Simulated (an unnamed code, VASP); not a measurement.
**Cross-check of Sn4H3 (Sn wire along [110], 16 atoms a period, H-terminated) between VASP and the unnamed code**

One calculation is typed for both programs; each brings its own data sets. How far apart do they land? The cell is taken from a series of runs on this material, whose earlier steps may have relaxed, scaled, displaced or heated it; both programs get it as it stands.

Main program and level: unnamed code; plane waves, with VASP 6.6.1 beside it; PBE.

## Step 1: The starting structure

The cell holds 28 atoms: 16 Sn and 12 H. Cell: a = 20.458 Å, b = 19.062 Å, c = 4.729 Å, α = 90.0°, β = 90.0°, γ = 90.0°. Vacuum lies along a and b. The structure's axis is c.

## Step 2: unnamed code: single point, PBE

The unnamed code runs on its PAW soft_1 files.

A single point takes one fixed geometry, so differences don't come from the geometry; what else differs is listed under the comparison.

The input, input.yaml:

```yaml
crystal:
  lattice:
    - [20.458, 0.0, 0.0]
    - [0.0, 19.062, 0.0]
    - [0.0, 0.0, 4.729176055]
  atoms:
    - { symbol: Sn, position: [0.378908815, 0.622565221, 0.0] }
    - { symbol: H, position: [0.411592913, 0.817768787, 0.0] }
    - { symbol: Sn, position: [0.461019921, 0.743291653, 0.0] }
    - { symbol: Sn, position: [0.459768058, 0.5, 0.0] }
    - { symbol: Sn, position: [0.700133496, 0.620571138, 0.0] }
    - { symbol: H, position: [0.749070134, 0.695451122, 0.0] }
    - { symbol: Sn, position: [0.781391297, 0.5, 0.0] }
    - { symbol: H, position: [0.1681551, 0.5, 0.206041793] }
    - { symbol: H, position: [0.8318449, 0.5, 0.293958207] }
    - { symbol: Sn, position: [0.218608703, 0.5, 0.5] }
    - { symbol: H, position: [0.250929866, 0.304548878, 0.5] }
    - { symbol: H, position: [0.250929866, 0.695451122, 0.5] }
    - { symbol: Sn, position: [0.299866504, 0.379428862, 0.5] }
    - { symbol: Sn, position: [0.299866504, 0.620571138, 0.5] }
    - { symbol: Sn, position: [0.538980079, 0.256708347, 0.5] }
    - { symbol: Sn, position: [0.538980079, 0.743291653, 0.5] }
    - { symbol: Sn, position: [0.540231942, 0.5, 0.5] }
    - { symbol: H, position: [0.588407087, 0.182231213, 0.5] }
    - { symbol: H, position: [0.588407087, 0.817768787, 0.5] }
    - { symbol: Sn, position: [0.621091185, 0.377434779, 0.5] }
    - { symbol: Sn, position: [0.621091185, 0.622565221, 0.5] }
    - { symbol: H, position: [0.8318449, 0.5, 0.706041793] }
    - { symbol: H, position: [0.1681551, 0.5, 0.793958207] }
    - { symbol: Sn, position: [0.378908815, 0.377434779, 0.0] }
    - { symbol: H, position: [0.411592913, 0.182231213, 0.0] }
    - { symbol: Sn, position: [0.461019921, 0.256708347, 0.0] }
    - { symbol: Sn, position: [0.700133496, 0.379428862, 0.0] }
    - { symbol: H, position: [0.749070134, 0.304548878, 0.0] }
kpoints:
  mp_grid: { grid: [1, 1, 17] }
  band_path: { path: ["Γ", Z], npoints: 90 }
scf:
  occupations: { method: fermi_dirac, width: 0.05 }
hamiltonian:
  xc: pbe
  pseudopotentials: { kind: paw, paw: { folder: soft_1 } }
output:
  dos: { e_range: [-5, 4] }
  write_potential: true
  write_density: true
  volumetric_format: npy
```

The run is started by

```
> dft run input.yaml --threads 4 --pin off --max-ram 16384MiB --backend cpu --events-out ev --progress --plain --runs-dir out
```

Numbers of over 12 decimals in the logs are rounded to 6 here.

What it wrote:

```text
Engine: dft, x86_64-unknown-linux-gnu
Pseudopotentials: kind: paw
Pseudopotential: Sn, paw, valence charge 14, recommended cutoff 420 eV (normal), soft_1/Sn.paw
Pseudopotential: H, paw, valence charge 1, recommended cutoff 420 eV (normal), soft_1/H.paw
Functional definition: PBE
  parameter kappa = 0.804
  parameter beta = 0.066725
  exchange = pbe_x(kappa = kappa, mu = beta*pi^2/3)
  correlation = pbe_c(beta = beta)
Crystal: 28 atoms, lattice volume = 1844.239 Å³
Basis set: ecut = 420 eV, 35997 PW (Γ)
Bands: 146, of which v1, the nominal top of the filled ones, is band 118 counted from 1 (117 counted from 0)
Symmetry: 8 space group operations
Space group: Pmma (ITA 51), of the structure as read, at distance tolerance 1.2e-4 Å
k-points: 9 of 17
Non-local potential: Sn, projectors of the file, l = 0: 2, l = 1: 2, l = 2: 2, l = 3: 1
Non-local potential: H, projectors of the file, l = 0: 2, l = 1: 1
PAW form: soft (Blöchl's): semilocal exchange-correlation on the pseudo side does not see the compensation charge
PAW one-centre angular grid: Sn, 590 points (default); XC on 64 Gauss nodes
PAW one-centre angular grid: H, 110 points (default); XC on 64 Gauss nodes
Initial density: superposition of atomic densities (neutral atoms: chi_scale 0, normalization atom)
Initial wavefunctions: pseudopotential atomic-orbital guess
Functional: x = pbe(κ = 0.804, μ = 0.219515), c = pbe(β = 0.066725)
SCF iter   1: F=—  HF=-96577.235001 eV  |F-HF|=—  |Δ(HF+E_count)|=         —  Δρ=2.56e-2  dr2=1.29e1  ethr=3.10e-3  ⟨swp⟩=6.8  Hψ=6024  notcnv=0  defer=49
preconditioner: auto → Resta (q_TF=auto, 1.937 Å⁻¹)  ε∞=1.9  [insulator: Δε(μ)=0.690 eV  Ē_g=7.758 eV  σ=0.050 eV  W_gap=1.00  n_scr=244 (ndim 8)  ℏωp=7.5 eV  f_vac=0.577  D(μ)=0.00/eV (n_scr^D=0)  ε∞_Penn≈1.9  vacuum switching on, ρ_ref=4.4e-3 e/Å³]
SCF iter   2: F=—  HF=-96574.283696 eV  |F-HF|=—  |Δ(HF+E_count)|=    2.95e0  Δρ=9.88e-3  dr2=2.83e0  ethr=3.10e-3  ⟨swp⟩=3.6  Hψ=1932  notcnv=0  defer=168
SCF iter   3: F=—  HF=-96573.887820 eV  |F-HF|=—  |Δ(HF+E_count)|=   3.96e-1  Δρ=4.24e-3  dr2=1.31e0  ethr=1.20e-3  ⟨swp⟩=3.7  Hψ=1879  notcnv=0  defer=167
SCF iter   4: F=—  HF=-96573.699016 eV  |F-HF|=—  |Δ(HF+E_count)|=   1.89e-1  Δρ=1.21e-3  dr2=7.80e-2  ethr=5.55e-4  ⟨swp⟩=3.9  Hψ=1544  notcnv=0  defer=167
SCF iter   5: F=—  HF=-96573.703005 eV  |F-HF|=—  |Δ(HF+E_count)|=   3.99e-3  Δρ=5.24e-4  dr2=1.43e-2  ethr=3.31e-5  ⟨swp⟩=2.6  Hψ=1910  notcnv=0  defer=163
SCF iter   6: F=—  HF=-96573.704007 eV  |F-HF|=—  |Δ(HF+E_count)|=   1.00e-3  Δρ=2.70e-4  dr2=3.17e-3  ethr=6.06e-6  ⟨swp⟩=2.0  Hψ=1370  notcnv=0  defer=163
SCF iter   7: F=—  HF=-96573.704695 eV  |F-HF|=—  |Δ(HF+E_count)|=   6.89e-4  Δρ=1.05e-4  dr2=2.86e-4  ethr=1.34e-6  ⟨swp⟩=2.0  Hψ=1371  notcnv=0  defer=163
SCF iter   8: F=—  HF=-96573.704983 eV  |F-HF|=—  |Δ(HF+E_count)|=   2.88e-4  Δρ=2.67e-5  dr2=2.21e-5  ethr=1.21e-7  ⟨swp⟩=2.0  Hψ=1493  notcnv=0  defer=163
SCF iter   9: F=—  HF=-96573.705026 eV  |F-HF|=—  |Δ(HF+E_count)|=   4.32e-5  Δρ=8.54e-6  dr2=1.90e-6  ethr=9.38e-9  ⟨swp⟩=2.7  Hψ=2275  notcnv=0  defer=163
SCF iter  10: F=—  HF=-96573.705031 eV  |F-HF|=—  |Δ(HF+E_count)|=   4.32e-6  Δρ=2.87e-6  dr2=2.14e-7  ethr=8.04e-10  ⟨swp⟩=2.2  Hψ=1877  notcnv=0  defer=163
SCF iter  11: F=-96573.705031 eV  HF=-96573.705031 eV  |F-HF|=1.18e-8  |Δ(HF+E_count)|=   4.31e-7  Δρ=8.84e-7  dr2=3.26e-8  ethr=4.24e-11  ⟨swp⟩=16.3  Hψ=6065  notcnv=0
SCF 1 converged in 11 iterations: F = -96573.705031 eV  dr2 = 3.26e-8
  greatest PAW one-centre occupation: 0.991 electrons in one spin orbital (limit 2), on the Sn atom at site 9 (counted from 0), in its partial waves of l = 2
NSCF: frozen V_eff on 91 k-points
WARN: The output density's exchange-correlation potential varies sharply where the density is thin. Do not read a vacuum level from v_tot or v_xc, or from such a field of the output density. On a cell that repeats whose density bears no net charge and no dipole along the vacuum's axis use v_es (v_loc + v_h of the components); under efield.dipole_correction with no amplitude use v_es + v_field, which holds any externa [...]
SCF converged after 11 iterations
Free energy (F): -96573.705031 eV
Harris-Foulkes:  -96573.705031 eV  (|F-HF|=1.18e-8)
Internal energy: -96573.705016 eV  (E = F + TS)
E sigma→0 (E₀):  -96573.705024 eV
Entropy (-TS):   -0.000015 eV (-0.001 meV/atom)
Fermi energy:    -0.688433 eV
--- Per-component energies (eV) ---
  E_band       = -3925.039346
  E_kinetic    = 2834.466664
  E_local      = -106391.944569  (includes V_loc(G=0)·N_el)
  E_nonlocal   = 2324.669062
  E_hartree    = 51957.433982
  E_xc         = -2102.934753
  E_vxc        = -1399.032026  (∫ρ·V_xc dr)
  E_paw        = -69931.178384  (= ΣΔE_a)
  E_vpaw       = -5208.060270  (= ΣTr[D̂ρ^β])
  E_aug_tail   = -0.005795  (compensation charges beyond the density's cutoff)
  E_ewald      = 24735.788775
  E_smearing   = -0.000015  (= −TS)
  E_closure    = 0.000000  (closes the sum)
  Σ components = -96573.705031   (vs F -96573.705031, Δ=0.00e0)
--- Band table (eV; the first three rows and the last of 9) ---
  k-point 0: bands = [... 114 lower, -1.7946, -1.7933, -1.3877, -1.1384, -0.2374, -0.0358, -0.0094, 0.0937, ... 24 higher]
  k-point 1: bands = [... 114 lower, -1.7782, -1.6871, -1.5647, -1.4089, 0.0400, 0.1603, 0.1878, 0.3284, ... 24 higher]
  k-point 2: bands = [... 114 lower, -1.8133, -1.8102, -1.8038, -1.6319, 0.4452, 0.5775, 0.5982, 0.7403, ... 24 higher]
  k-point 8: bands = [... 114 lower, -2.3760, -2.3416, -2.2743, -2.1951, 0.5187, 0.5757, 1.0024, 1.0687, ... 24 higher]
```

Elapsed: 6 min, on 4 threads of Intel Xeon Platinum 8259CL at 2.50GHz (Skylake/Cascade Lake), shared host; peak memory 12 GiB.

(Continued in part 2 of 2.)

[Lines on the potential files, build, host, timing and source positions are cut from VASP's logs without a mark.]

[Logs are printed without paths, hosts, clocks, repeated set-up lines and the standing remarks that a program may print on its own settings, such as how far it seeks lower states.]

[Hosts, paths, dates, database ids (printed as entryN), source tags and the programs' standing remarks are cut or masked in the printed files.]

[VASP runs that did not converge can be left out without a line of their own.]
